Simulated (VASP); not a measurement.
Here is the system:

```
Sn
1.0
    0.00000     3.17212     3.17212
    3.17212     0.00000     3.17212
    3.17212     3.17212     0.00000
Sn
2
Direct
  0.00000   0.00000   0.00000
  0.25000   0.25000   0.25000
```

Method: LDA (Ceperley-Alder, Perdew-Zunger), VASP's LDA PAW potentials (set 64) (plane waves; VASP). Run with 520 eV cut-off, 10×10×10 Γ-centred mesh, first-order Methfessel-Paxton smearing of 0.10 eV, potentials Sn_d.

Unless said otherwise, spin-orbit coupling is left out, though it shifts the bands of the heavy elements here.

Task: What does the run give for the energy per atom (σ→0), pressure, band gap (on the k-mesh) with the smallest direct gap where there is one?

Result: 
```
Item                                                         Value
------------------------  ----------------------------------------
band gap (on the k-mesh)  none (metal, semimetal or under 0.01 eV)
energy per atom (σ→0)                               -4.451 eV/atom
pressure                                                  3.15 GPa
```

The absolute energy has meaning only against runs of the same code, potentials and settings.

The compound is Sn in the diamond structure, grey tin, stable below 13 °C. This cell is one point of a volume scan, at 0.94 of the reference volume.
